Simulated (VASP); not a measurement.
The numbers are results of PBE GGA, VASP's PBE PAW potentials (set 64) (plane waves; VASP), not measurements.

The input files of a VASP run:

**INCAR**
```
SYSTEM=CeO2
PREC=Accurate; ENCUT=520; LREAL=.FALSE.
LASPH=.TRUE.
EDIFF=1E-6; NELM=100; ALGO=VeryFast
LMAXMIX=6
ISMEAR=0; SIGMA=0.05
GGA=PE
ISIF=2
LWAVE=.FALSE.; LCHARG=.FALSE.
```

File POSCAR:
```
CeO2
3.9019570
  0.0000000000   0.7071067159   0.7071067159
  0.7071067159   0.0000000000   0.7071067159
  0.7071067159   0.7071067159   0.0000000000
Ce O
1 2
Cart
  0.0000000000   0.0000000000   0.0000000000
  0.3535533580   0.3535533580   0.3535533580
  1.0606600739   1.0606600739   1.0606600739
```

KPOINTS:
```
Automatic mesh
0
Gamma
6 6 6
0 0 0
```

POTCAR, in this order: Ce O (PBE.64 set). Program: vasp_std.

Output

### OSZICAR
```
...
RMM:  12    -0.261723822598E+02   -0.60632E-01   -0.61844E-01   994   0.380E+00    0.240E+01
RMM:  13    -0.238133951194E+02    0.23590E+01   -0.22677E+01   999   0.295E+01    0.137E+01
RMM:  14    -0.236974387915E+02    0.11596E+00   -0.27735E+00   926   0.147E+01    0.115E+01
RMM:  15    -0.237231177535E+02   -0.25679E-01   -0.61843E-01   839   0.541E+00    0.153E+00
RMM:  16    -0.237651780903E+02   -0.42060E-01   -0.44854E-01   905   0.254E+00    0.195E-01
RMM:  17    -0.238112790427E+02   -0.46101E-01   -0.46551E-01   946   0.201E+00    0.701E-02
RMM:  18    -0.238460049668E+02   -0.34726E-01   -0.35144E-01   981   0.158E+00    0.555E-02
RMM:  19    -0.238654328121E+02   -0.19428E-01   -0.20098E-01   981   0.138E+00    0.206E-02
RMM:  20    -0.238777980599E+02   -0.12365E-01   -0.12627E-01   984   0.124E+00    0.509E-02
RMM:  21    -0.238895191466E+02   -0.11721E-01   -0.11757E-01   980   0.113E+00    0.324E-02
RMM:  22    -0.238974851191E+02   -0.79660E-02   -0.80091E-02   960   0.106E+00    0.356E-02
RMM:  23    -0.239073211286E+02   -0.98360E-02   -0.97776E-02   949   0.971E-01    0.415E-02
RMM:  24    -0.239129472068E+02   -0.56261E-02   -0.56097E-02   937   0.920E-01    0.618E-02
RMM:  25    -0.239211934693E+02   -0.82463E-02   -0.82970E-02   931   0.869E-01    0.191E-02
RMM:  26    -0.239256408065E+02   -0.44473E-02   -0.44355E-02   932   0.813E-01    0.282E-02
RMM:  27    -0.239327051780E+02   -0.70644E-02   -0.70939E-02   913   0.749E-01    0.362E-02
RMM:  28    -0.239364875120E+02   -0.37823E-02   -0.37929E-02   906   0.715E-01    0.438E-02
RMM:  29    -0.239426391566E+02   -0.61516E-02   -0.61838E-02   896   0.664E-01    0.541E-02
RMM:  30    -0.239457780717E+02   -0.31389E-02   -0.31587E-02   892   0.638E-01    0.619E-02
RMM:  31    -0.239511245184E+02   -0.53464E-02   -0.53826E-02   892   0.595E-01    0.722E-02
RMM:  32    -0.239536592607E+02   -0.25347E-02   -0.25611E-02   890   0.573E-01    0.795E-02
RMM:  33    -0.239583590710E+02   -0.46998E-02   -0.47336E-02   883   0.535E-01    0.892E-02
RMM:  34    -0.239603597048E+02   -0.20006E-02   -0.20277E-02   877   0.517E-01    0.980E-02
RMM:  35    -0.239645449770E+02   -0.41853E-02   -0.42163E-02   865   0.483E-01    0.108E-01
RMM:  36    -0.239661700366E+02   -0.16251E-02   -0.16500E-02   860   0.468E-01    0.115E-01
RMM:  37    -0.239700414623E+02   -0.38714E-02   -0.39001E-02   851   0.439E-01    0.123E-01
RMM:  38    -0.239715070566E+02   -0.14656E-02   -0.14873E-02   831   0.427E-01    0.130E-01
RMM:  39    -0.239752280606E+02   -0.37210E-02   -0.37469E-02   829   0.402E-01    0.140E-01
RMM:  40    -0.239767183761E+02   -0.14903E-02   -0.15080E-02   822   0.393E-01    0.149E-01
RMM:  41    -0.239804099100E+02   -0.36915E-02   -0.37153E-02   810   0.370E-01    0.158E-01
RMM:  42    -0.239820301096E+02   -0.16202E-02   -0.16351E-02   802   0.365E-01    0.165E-01
RMM:  43    -0.239857889336E+02   -0.37588E-02   -0.37801E-02   795   0.344E-01    0.174E-01
RMM:  44    -0.239875963793E+02   -0.18074E-02   -0.18210E-02   783   0.340E-01    0.181E-01
RMM:  45    -0.239914666277E+02   -0.38702E-02   -0.38896E-02   778   0.321E-01    0.190E-01
RMM:  46    -0.239934466962E+02   -0.19801E-02   -0.19935E-02   774   0.318E-01    0.197E-01
RMM:  47    -0.239973755933E+02   -0.39289E-02   -0.39498E-02   765   0.301E-01    0.206E-01
RMM:  48    -0.239994331659E+02   -0.20576E-02   -0.20733E-02   761   0.298E-01    0.213E-01
RMM:  49    -0.240032929779E+02   -0.38598E-02   -0.38848E-02   752   0.282E-01    0.221E-01
RMM:  50    -0.240052652947E+02   -0.19723E-02   -0.19927E-02   755   0.280E-01    0.227E-01
RMM:  51    -0.240088787518E+02   -0.36135E-02   -0.36436E-02   744   0.265E-01    0.235E-01
RMM:  52    -0.240105851201E+02   -0.17064E-02   -0.17319E-02   742   0.263E-01    0.240E-01
RMM:  53    -0.240137930839E+02   -0.32080E-02   -0.32427E-02   735   0.248E-01    0.247E-01
RMM:  54    -0.240151065755E+02   -0.13135E-02   -0.13430E-02   729   0.246E-01    0.251E-01
RMM:  55    -0.240178305911E+02   -0.27240E-02   -0.27615E-02   736   0.233E-01    0.256E-01
RMM:  56    -0.240187184464E+02   -0.88786E-03   -0.91914E-03   730   0.231E-01    0.260E-01
RMM:  57    -0.240209733470E+02   -0.22549E-02   -0.22928E-02   726   0.219E-01    0.263E-01
RMM:  58    -0.240214827769E+02   -0.50943E-03   -0.54122E-03   713   0.218E-01    0.266E-01
RMM:  59    -0.240233446516E+02   -0.18619E-02   -0.18974E-02   711   0.206E-01    0.269E-01
RMM:  60    -0.240235601851E+02   -0.21553E-03   -0.24505E-03   701   0.205E-01    0.270E-01
RMM:  61    -0.240251204260E+02   -0.15602E-02   -0.15951E-02   688   0.195E-01    0.271E-01
RMM:  62    -0.240251263039E+02   -0.58779E-05   -0.33366E-04   676   0.195E-01    0.273E-01
RMM:  63    -0.240264178470E+02   -0.12915E-02   -0.13372E-02   681   0.188E-01    0.268E-01
RMM:  64    -0.240263052385E+02    0.11261E-03    0.93918E-04   666   0.188E-01    0.272E-01
RMM:  65    -0.240274727060E+02   -0.11675E-02   -0.12075E-02   660   0.177E-01    0.268E-01
RMM:  66    -0.240272501663E+02    0.22254E-03    0.18255E-03   702   0.182E-01    0.253E-01
RMM:  67    -0.240283028808E+02   -0.10527E-02   -0.10901E-02   662   0.176E-01    0.245E-01
RMM:  68    -0.240280500413E+02    0.25284E-03    0.23228E-03   631   0.173E-01    0.241E-01
RMM:  69    -0.240290508602E+02   -0.10008E-02   -0.10253E-02   609   0.163E-01    0.241E-01
RMM:  70    -0.240287660339E+02    0.28483E-03    0.26178E-03   594   0.163E-01    0.242E-01
RMM:  71    -0.240297326046E+02   -0.96657E-03   -0.98989E-03   587   0.156E-01    0.244E-01
RMM:  72    -0.240294310158E+02    0.30159E-03    0.28113E-03   587   0.157E-01    0.245E-01
RMM:  73    -0.240303498415E+02   -0.91883E-03   -0.95985E-03   644   0.159E-01    0.224E-01
RMM:  74    -0.240300234312E+02    0.32641E-03    0.28763E-03   752   0.170E-01    0.209E-01
RMM:  75    -0.240309098613E+02   -0.88643E-03   -0.91441E-03   575   0.154E-01    0.206E-01
RMM:  76    -0.240306006429E+02    0.30922E-03    0.28149E-03   594   0.155E-01    0.202E-01
RMM:  77    -0.240314362143E+02   -0.83557E-03   -0.86055E-03   551   0.149E-01    0.201E-01
RMM:  78    -0.240311322299E+02    0.30398E-03    0.25736E-03   801   0.164E-01    0.187E-01
RMM:  79    -0.240318914664E+02   -0.75924E-03   -0.78433E-03   570   0.151E-01    0.183E-01
RMM:  80    -0.240316452291E+02    0.24624E-03    0.21787E-03   648   0.155E-01    0.175E-01
RMM:  81    -0.240320503828E+02   -0.40515E-03   -0.44908E-03   834   0.172E-01    0.165E-01
RMM:  82    -0.240319752068E+02    0.75176E-04    0.51844E-04   668   0.158E-01    0.160E-01
RMM:  83    -0.240324159518E+02   -0.44075E-03   -0.47199E-03   808   0.156E-01    0.150E-01
RMM:  84    -0.240323786334E+02    0.37318E-04    0.18172E-04   517   0.143E-01    0.148E-01
RMM:  85    -0.240328981818E+02   -0.51955E-03   -0.54047E-03   536   0.137E-01    0.146E-01
RMM:  86    -0.240328651506E+02    0.33031E-04    0.16501E-04   499   0.139E-01    0.144E-01
RMM:  87    -0.240334676804E+02   -0.60253E-03   -0.62164E-03   492   0.134E-01    0.144E-01
RMM:  88    -0.240334084744E+02    0.59206E-04    0.48187E-04   558   0.138E-01    0.133E-01
RMM:  89    -0.240342238310E+02   -0.81536E-03   -0.83206E-03   500   0.139E-01    0.128E-01
RMM:  90    -0.240340601377E+02    0.16369E-03    0.14959E-03   476   0.134E-01    0.121E-01
RMM:  91    -0.240350232944E+02   -0.96316E-03   -0.97756E-03   547   0.136E-01    0.121E-01
RMM:  92    -0.240347451380E+02    0.27816E-03    0.26548E-03   478   0.138E-01    0.118E-01
RMM:  93    -0.240354746315E+02   -0.72949E-03   -0.74732E-03   515   0.133E-01    0.119E-01
RMM:  94    -0.240351979977E+02    0.27663E-03    0.26209E-03   468   0.130E-01    0.117E-01
RMM:  95    -0.240358227539E+02   -0.62476E-03   -0.64200E-03   465   0.126E-01    0.118E-01
RMM:  96    -0.240355716296E+02    0.25112E-03    0.23647E-03   464   0.124E-01    0.118E-01
RMM:  97    -0.240361349974E+02   -0.56337E-03   -0.58043E-03   464   0.120E-01    0.119E-01
RMM:  98    -0.240359081077E+02    0.22689E-03    0.21454E-03   739   0.155E-01    0.115E-01
RMM:  99    -0.240365503333E+02   -0.64223E-03   -0.65587E-03   559   0.130E-01    0.116E-01
RMM: 100    -0.240363066862E+02    0.24365E-03    0.23252E-03   525   0.127E-01
   1 F= -.24036307E+02 E0= -.24029290E+02  d E =-.140327E-01
```

File OUTCAR:
```
------------------------ aborting loop EDIFF was not reached (unconverged)  ----------------------------
  FORCE on cell =-STRESS in cart. coord.  units (eV):
  Direction    XX          YY          ZZ          XY          YZ          ZX
  --------------------------------------------------------------------------------------
  Total        1.5344616      1.5344616      1.5344616     -0.0000000      0.0000000      0.0000000
  in kB       58.5240375     58.5240375     58.5240375     -0.0000000      0.0000000      0.0000000
  external PRESSURE =      58.5240375 kB  Pullay stress =       0.0000000 kB
  volume of cell :       42.01
      direct lattice vectors                 reciprocal lattice vectors
     0.000000000  2.759100000  2.759100000    -0.181218513  0.181218513  0.181218513
     2.759100000  0.000000000  2.759100000     0.181218513 -0.181218513  0.181218513
     2.759100000  2.759100000  0.000000000     0.181218513  0.181218513 -0.181218513
 POSITION                                       TOTAL-FORCE (eV/Angst)
 -----------------------------------------------------------------------------------
      0.00000      0.00000      0.00000         0.000000      0.000000     -0.000000
      1.37955      1.37955      1.37955         0.000000      0.000000      0.000000
      4.13865      4.13865      4.13865        -0.000000     -0.000000     -0.000000
 -----------------------------------------------------------------------------------
    total drift:                                0.000000     -0.000000     -0.000000
  FREE ENERGIE OF THE ION-ELECTRON SYSTEM (eV)
  ---------------------------------------------------
  free  energy   TOTEN  =       -24.0363066862 eV

  energy  without entropy=      -24.0222740267  energy(sigma->0) =      -24.02929036
```
(Selected blocks of OUTCAR.)

**stdout**
```
...
RMM:  81    -0.240320503828E+02   -0.40515E-03   -0.44908E-03   834   0.172E-01    0.165E-01
RMM:  82    -0.240319752068E+02    0.75176E-04    0.51844E-04   668   0.158E-01    0.160E-01
RMM:  83    -0.240324159518E+02   -0.44075E-03   -0.47199E-03   808   0.156E-01    0.150E-01
RMM:  84    -0.240323786334E+02    0.37318E-04    0.18172E-04   517   0.143E-01    0.148E-01
RMM:  85    -0.240328981818E+02   -0.51955E-03   -0.54047E-03   536   0.137E-01    0.146E-01
RMM:  86    -0.240328651506E+02    0.33031E-04    0.16501E-04   499   0.139E-01    0.144E-01
RMM:  87    -0.240334676804E+02   -0.60253E-03   -0.62164E-03   492   0.134E-01    0.144E-01
RMM:  88    -0.240334084744E+02    0.59206E-04    0.48187E-04   558   0.138E-01    0.133E-01
RMM:  89    -0.240342238310E+02   -0.81536E-03   -0.83206E-03   500   0.139E-01    0.128E-01
RMM:  90    -0.240340601377E+02    0.16369E-03    0.14959E-03   476   0.134E-01    0.121E-01
RMM:  91    -0.240350232944E+02   -0.96316E-03   -0.97756E-03   547   0.136E-01    0.121E-01
RMM:  92    -0.240347451380E+02    0.27816E-03    0.26548E-03   478   0.138E-01    0.118E-01
RMM:  93    -0.240354746315E+02   -0.72949E-03   -0.74732E-03   515   0.133E-01    0.119E-01
RMM:  94    -0.240351979977E+02    0.27663E-03    0.26209E-03   468   0.130E-01    0.117E-01
RMM:  95    -0.240358227539E+02   -0.62476E-03   -0.64200E-03   465   0.126E-01    0.118E-01
RMM:  96    -0.240355716296E+02    0.25112E-03    0.23647E-03   464   0.124E-01    0.118E-01
RMM:  97    -0.240361349974E+02   -0.56337E-03   -0.58043E-03   464   0.120E-01    0.119E-01
RMM:  98    -0.240359081077E+02    0.22689E-03    0.21454E-03   739   0.155E-01    0.115E-01
RMM:  99    -0.240365503333E+02   -0.64223E-03   -0.65587E-03   559   0.130E-01    0.116E-01
RMM: 100    -0.240363066862E+02    0.24365E-03    0.23252E-03   525   0.127E-01

 -----------------------------------------------------------------------------
|                                                                             |
|           W    W    AA    RRRRR   N    N  II  N    N   GGGG   !!!           |
|           W    W   A  A   R    R  NN   N  II  NN   N  G    G  !!!           |
|           W    W  A    A  R    R  N N  N  II  N N  N  G       !!!           |
|           W WW W  AAAAAA  RRRRR   N  N N  II  N  N N  G  GGG   !            |
|           WW  WW  A    A  R   R   N   NN  II  N   NN  G    G                |
|           W    W  A    A  R    R  N    N  II  N    N   GGGG   !!!           |
|                                                                             |
|     The electronic self-consistency was not achieved in the given           |
|     number of steps (NELM). The forces and other quantities evaluated       |
|     might not be reliable so examine the results carefully. If you find     |
|     spurious results, we suggest increasing NELM, if you were close to      |
|     convergence or switching to a different ALGO or adjusting the           |
|     density mixing parameters otherwise.                                    |
|                                                                             |
 -----------------------------------------------------------------------------

   1 F= -.24036307E+02 E0= -.24029290E+02  d E =-.140327E-01
```

Convergence was not reached, and the run sits in a wrong state: at some k-points the eigensolver missed an occupied O 2p band, so electrons went into the Ce 4f bands and the insulator looks metallic. The energy and pressure are not those of the ground state.

The compound is CeO2 in the fluorite structure. The cell was not relaxed at this level. The k-mesh is coarse (spacing up to 0.33 per Å, 2π included), so the numbers may not be converged in it. The run is one of a series of settings (ALGO = VeryFast against the base run), some of them coarse on purpose. The run is not spin-polarised, so no magnetic state was tried.
